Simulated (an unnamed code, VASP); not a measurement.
# Cross-check of GeCl (Cl-GeGe-Cl chair 3 layers, AA) between VASP and the unnamed code

Wanted: the spread between two codes on one cell, functional and k mesh. The structure shown is the end of the unnamed-code relaxation below.

Calculated with the unnamed code; plane waves, with VASP 6.6.1 beside it; PBE with D3(BJ).

**1. The starting structure**

The cell holds 12 atoms: 6 Cl and 6 Ge. Cell: a = 4.146 Å, b = 4.146 Å, c = 74.820 Å, α = 90.0°, β = 90.0°, γ = 120.0°. Vacuum lies along c.

Structure file:

```cif
data_structure
_symmetry_space_group_name_H-M 'P 1'
_symmetry_Int_Tables_number 1
_cell_length_a 4.1462
_cell_length_b 4.1462
_cell_length_c 74.8200
_cell_angle_alpha 90.000
_cell_angle_beta 90.000
_cell_angle_gamma 120.000
_cell_volume 1113.91
loop_
_atom_site_label
_atom_site_type_symbol
_atom_site_fract_x
_atom_site_fract_y
_atom_site_fract_z
_atom_site_occupancy
Cl1 Cl 0.66667 0.33333 0.36139 1
Cl2 Cl 0.33333 0.66667 0.42887 1
Cl3 Cl 0.66667 0.33333 0.46627 1
Cl4 Cl 0.33333 0.66667 0.53373 1
Cl5 Cl 0.66667 0.33333 0.57113 1
Cl6 Cl 0.33333 0.66667 0.63861 1
Ge7 Ge 0.66667 0.33333 0.39051 1
Ge8 Ge 0.33333 0.66667 0.39975 1
Ge9 Ge 0.66667 0.33333 0.49539 1
Ge10 Ge 0.33333 0.66667 0.50461 1
Ge11 Ge 0.66667 0.33333 0.60025 1
Ge12 Ge 0.33333 0.66667 0.60949 1
```

**2. The unnamed code: relaxation, PBE with D3(BJ)**

The unnamed code runs on its default PAW (the set named soft_2) files.

This run makes the geometry at which the two programs are then compared.

input.yaml reads:

```yaml
crystal:
  lattice:
    - [3.96, 0.0, 0.0]
    - [-1.98, 3.429460599, 0.0]
    - [0.0, 0.0, 74.8200000003]
  atoms:
    - { symbol: Cl, position: [0.6666666667, 0.3333333333, 0.3535151029] }
    - { symbol: Ge, position: [0.6666666667, 0.3333333333, 0.3831863138] }
    - { symbol: Ge, position: [0.3333333333, 0.6666666667, 0.3938786421] }
    - { symbol: Cl, position: [0.3333333333, 0.6666666667, 0.423549853] }
    - { symbol: Cl, position: [0.6666666667, 0.3333333333, 0.464982625] }
    - { symbol: Ge, position: [0.6666666667, 0.3333333333, 0.4946538359] }
    - { symbol: Ge, position: [0.3333333333, 0.6666666667, 0.5053461641] }
    - { symbol: Cl, position: [0.3333333333, 0.6666666667, 0.535017375] }
    - { symbol: Cl, position: [0.6666666667, 0.3333333333, 0.576450147] }
    - { symbol: Ge, position: [0.6666666667, 0.3333333333, 0.6061213579] }
    - { symbol: Ge, position: [0.3333333333, 0.6666666667, 0.6168136862] }
    - { symbol: Cl, position: [0.3333333333, 0.6666666667, 0.6464848971] }
  periodic: [true, true, false]
kpoints:
  mp_grid: { grid: [12, 12, 1] }
hamiltonian:
  xc: pbe
  dispersion: d3bj
scf:
  occupations: { method: fermi_dirac, width: 0.05 }
  convergence: { dr2_threshold: 1.0e-09 }
relax:
  f_tol: 0.004
  max_steps: 90
  cell: {}
output:
  write_potential: true
  write_density: true
  volumetric_format: npy
```

The run is started by

```sh
$ dft run input.yaml --threads 4 --pin off --max-ram 12288MiB --backend cpu --events-out ev --progress --plain --runs-dir out
```

Numbers of over 12 decimals in the logs are rounded to 6 here.

The program printed:

```text
Warning: relax.cell: scf.convergence.dr2_threshold = 1e-9 eV is looser than the 1.17775642098e-10 eV advised for a relaxation that steers and ends on the stress (1e-10 eV for each atom of the cell: 12, times the square of relax.cell.stress_2d_tol = 0.05 N/m over 31.9 Å (the atoms' height at the walk's start and 5 Å past either face), 1.566e-2 GPa, over a crystal's default 0.05). What an SCF threshold leaves in a stress goes as its square root, and in the free energy as the threshold itself, and one threshold admits the most on a small cell: [figures from the program's tests cut] Set scf.convergence.dr2_threshold to 1.17775642098e-10 eV or tighter. [rest of the remark cut]
Engine: dft, aarch64-unknown-linux-gnu
Pseudopotentials: kind: paw
Pseudopotential: Cl, paw, valence charge 7, recommended cutoff 420 eV (normal), Cl.paw
Pseudopotential: Ge, paw, valence charge 14, recommended cutoff 420 eV (normal), Ge.paw
Functional definition: PBE
  parameter kappa = 0.804
  parameter beta = 0.066725
  exchange = pbe_x(kappa = kappa, mu = beta*pi^2/3)
  correlation = pbe_c(beta = beta)
Crystal: 12 atoms, lattice volume = 1016.105 Å³
Basis set: ecut = 420 eV, 20123 PW (Γ), exchange–correlation on 54×54×1024 points (8 copies of the dense FFT grid, shifted against one another)
Bands: 76, of which v1, the nominal top of the filled ones, is band 63 counted from 1 (62 counted from 0)
Symmetry: 12 space group operations
Space group: P-3m1 (ITA 164), of the structure as read, at distance tolerance 1.0e-4 Å
k-points: 19 of 144
Non-local potential: Cl, projectors of the file, l = 0: 2, l = 1: 2, l = 2: 2
Non-local potential: Ge, projectors of the file, l = 0: 2, l = 1: 2, l = 2: 3, l = 3: 1
PAW form: soft (Blöchl's): semilocal exchange-correlation on the pseudo side does not see the compensation charge
PAW one-centre angular grid: Cl, 110 points (default); XC on 64 Gauss nodes
PAW one-centre angular grid: Ge, 590 points (default); XC on 64 Gauss nodes
Initial density: superposition of atomic densities (neutral atoms: chi_scale 0, normalization atom), corrected by the library's trained network
Initial wavefunctions: pseudopotential atomic-orbital guess
Functional: x = pbe(κ = 0.804, μ = 0.219515), c = pbe(β = 0.066725)
SCF iter   1: F=—  HF=-32255.156808 eV  |F-HF|=—  |Δ(HF+E_count)|=         —  Δρ=1.42e-3  dr2=7.67e-2  ethr=1.77e-3  ⟨swp⟩=10.8  Hψ=7664  notcnv=0  defer=11
preconditioner: auto → Resta (q_TF=auto, 1.927 Å⁻¹)  ε∞=1.9  [insulator: Δε(μ)=0.853 eV  Ē_g=9.940 eV  σ=0.050 eV  W_gap=1.00  n_scr=134 (ndim 8)  ℏωp=9.5 eV  f_vac=0.671  D(μ)=0.00/eV (n_scr^D=0)  ε∞_Penn≈1.9  vacuum switching on, ρ_ref=7.2e-3 e/Å³]
SCF iter   2: F=—  HF=-32255.138020 eV  |F-HF|=—  |Δ(HF+E_count)|=   1.88e-2  Δρ=9.12e-4  dr2=1.48e-2  ethr=6.08e-5  ⟨swp⟩=3.2  Hψ=3347  notcnv=0  defer=79
SCF iter   3: F=—  HF=-32255.134926 eV  |F-HF|=—  |Δ(HF+E_count)|=   3.09e-3  Δρ=3.30e-4  dr2=2.55e-3  ethr=1.17e-5  ⟨swp⟩=3.9  Hψ=3076  notcnv=0  defer=79
SCF iter   4: F=—  HF=-32255.134981 eV  |F-HF|=—  |Δ(HF+E_count)|=   5.53e-5  Δρ=2.09e-4  dr2=2.10e-3  ethr=2.02e-6  ⟨swp⟩=3.5  Hψ=2929  notcnv=0  defer=79
SCF iter   5: F=—  HF=-32255.134742 eV  |F-HF|=—  |Δ(HF+E_count)|=   2.39e-4  Δρ=6.77e-5  dr2=4.07e-5  ethr=1.67e-6  ⟨swp⟩=2.2  Hψ=1580  notcnv=0  defer=79
SCF iter   6: F=—  HF=-32255.134580 eV  |F-HF|=—  |Δ(HF+E_count)|=   1.62e-4  Δρ=4.09e-5  dr2=1.21e-5  ethr=3.23e-8  ⟨swp⟩=3.0  Hψ=3066  notcnv=0  defer=79
SCF iter   7: F=—  HF=-32255.134576 eV  |F-HF|=—  |Δ(HF+E_count)|=   3.83e-6  Δρ=1.44e-5  dr2=1.58e-6  ethr=9.62e-9  ⟨swp⟩=2.1  Hψ=2679  notcnv=0  defer=79
SCF iter   8: F=—  HF=-32255.134817 eV  |F-HF|=—  |Δ(HF+E_count)|=   2.41e-4  Δρ=4.37e-6  dr2=1.61e-7  ethr=1.25e-9  ⟨swp⟩=3.0  Hψ=3127  notcnv=0  defer=79
SCF iter   9: F=—  HF=-32255.134816 eV  |F-HF|=—  |Δ(HF+E_count)|=   7.03e-8  Δρ=1.27e-6  dr2=1.42e-8  ethr=1.28e-10  ⟨swp⟩=3.2  Hψ=3157  notcnv=0  defer=79
SCF iter  10: F=—  HF=-32255.134816 eV  |F-HF|=—  |Δ(HF+E_count)|=   1.16e-9  Δρ=3.95e-7  dr2=1.93e-9  ethr=1.13e-11  ⟨swp⟩=2.6  Hψ=2809  notcnv=0  defer=79
SCF iter  11: F=-32255.134816 eV  HF=-32255.134816 eV  |F-HF|=6.84e-10  |Δ(HF+E_count)|=  5.46e-11  Δρ=1.35e-7  dr2=2.51e-10  ethr=1.00e-12  ⟨swp⟩=9.6  Hψ=9508  notcnv=0
SCF 1 converged in 11 iterations: F = -32255.134816 eV  dr2 = 2.51e-10
[...]
WARN: The output density's exchange-correlation potential varies sharply where the density is thin. Do not read a vacuum level from v_tot or v_xc, or from such a field of the output density. On a cell that repeats whose density bears no net charge and no dipole along the vacuum's axis use v_es (v_loc + v_h of the components); under efield.dipole_correction with no amplitude use v_es + v_field, which holds any externa [...]
SCF converged after 5 iterations
Free energy (F): -32255.589929 eV
Harris-Foulkes:  -32255.589929 eV  (|F-HF|=3.25e-8)
Internal energy: -32255.586674 eV  (E = F + TS)
E sigma→0 (E₀):  -32255.588301 eV
Entropy (-TS):   -0.003255 eV (-0.271 meV/atom)
Fermi energy:    -6.059089 eV
--- Per-component energies (eV) ---
  E_band       = -2642.375600
  E_kinetic    = 1627.014209
  E_local      = -1092872.848791  (includes V_loc(G=0)·N_el)
  E_nonlocal   = 2682.560272
  E_hartree    = 544444.703074
  E_xc         = -1090.873279
  E_vxc        = -1112.286429  (∫ρ·V_xc dr)
  E_paw        = -16073.757426  (= ΣΔE_a)
  E_vpaw       = -1856.217744  (= ΣTr[D̂ρ^β])
  E_aug_tail   = 0.002498  (compensation charges beyond the density's cutoff)
  E_ewald      = 529029.699161
  E_disp       = -2.086393  (pairwise vdW)
  E_smearing   = -0.003255  (= −TS)
  E_closure    = 0.000000  (closes the sum)
  Σ components = -32255.589929   (vs F -32255.589929, Δ=0.00e0)
--- Forces (eV/Å), atoms counted from 1 ---
  atom   1  Cl    -0.00000000     0.00000000     0.00013533
  atom   2  Ge     0.00000000     0.00000000    -0.00072707
  atom   3  Ge     0.00000000    -0.00000000     0.00103017
  atom   4  Cl     0.00000000     0.00000000    -0.00008802
  atom   5  Cl    -0.00000000    -0.00000000     0.00015348
  atom   6  Ge     0.00000000     0.00000000    -0.00089875
  atom   7  Ge     0.00000000    -0.00000000     0.00089875
  atom   8  Cl     0.00000000     0.00000000    -0.00015348
  atom   9  Cl    -0.00000000    -0.00000000     0.00008802
  atom  10  Ge     0.00000000     0.00000000    -0.00103017
  atom  11  Ge    -0.00000000    -0.00000000     0.00072707
  atom  12  Cl     0.00000000    -0.00000000    -0.00013533
  max |Σ_I F_I| component: 1.85e-17 eV/Å
--- 2D stress c σ (N/m, compression-positive) ---
        0.000772       0.000000       0.000000
        0.000000       0.000772      -0.000000
        0.000000      -0.000000       0.000000
  P = ½ c Tr σ = 0.0008 N/m
--- Band table (eV; the first three rows and the last of 19) ---
  k-point 0: bands = [... 59 lower, -6.1774, -6.1774, -6.1568, -6.1568, -6.0165, -6.0021, -5.9946, -4.3416, ... 9 higher]
  k-point 1: bands = [... 59 lower, -7.0149, -6.3093, -6.2802, -6.2564, -5.0778, -5.0622, -5.0508, -4.2543, ... 9 higher]
  k-point 2: bands = [... 59 lower, -7.6339, -6.5488, -6.5103, -6.4776, -4.4145, -4.3918, -4.3743, -4.0285, ... 9 higher]
  k-point 18: bands = [... 59 lower, -8.4350, -8.0083, -7.8735, -7.7586, -2.5661, -2.5661, -2.4383, -2.4383, ... 9 higher]
  the weakly bound empty levels are not read free of the cell's end (no_gap_told)
--- Relaxed structure (8 steps of the walk, 8 accepted, 2 SCFs on fresh bases) ---
  F+E_penalty+E_count = -32255.58992867 eV   max|allowed force component| = 1.030e-3 eV/Å   (the final SCF, on the basis selected at the relaxed cell)
  cell:  # Å, volume = 1113.9145 Å³
    - [4.146214, 0.0, 0]
    - [-2.073107, 3.590727, 0]
    - [0, 0, 74.8200000003]
  atoms:
    - { symbol: Cl, position: [0.666667, 0.333333, 0.361386] }
    - { symbol: Ge, position: [0.666667, 0.333333, 0.390508] }
    - { symbol: Ge, position: [0.333333, 0.666667, 0.399754] }
    - { symbol: Cl, position: [0.333333, 0.666667, 0.428871] }
    - { symbol: Cl, position: [0.666667, 0.333333, 0.466268] }
    - { symbol: Ge, position: [0.666667, 0.333333, 0.495386] }
    - { symbol: Ge, position: [0.333333, 0.666667, 0.504614] }
    - { symbol: Cl, position: [0.333333, 0.666667, 0.533732] }
    - { symbol: Cl, position: [0.666667, 0.333333, 0.571129] }
    - { symbol: Ge, position: [0.666667, 0.333333, 0.600246] }
    - { symbol: Ge, position: [0.333333, 0.666667, 0.609492] }
    - { symbol: Cl, position: [0.333333, 0.666667, 0.638614] }
```

The job ended after 4.6 min (4 threads of Arm Neoverse V1, shared host; peak memory 3 GiB).

Reading the cycles: dr2 is the Hartree energy of the density residual (eV), the measure of convergence; HF is the Harris–Foulkes estimate of the energy, which meets the free energy F at convergence.

[end of part 1 of 2]

[Lines on the potential files, build, host, timing and source positions are cut from VASP's logs without a mark.]

[Logs are printed without paths, hosts, clocks, repeated set-up lines and the standing remarks that a program may print on its own settings, such as how far it seeks lower states.]

[Hosts, paths, dates, database ids (printed as entryN), source tags and the programs' standing remarks are cut or masked in the printed files.]

[VASP runs that did not converge can be left out without a line of their own.]
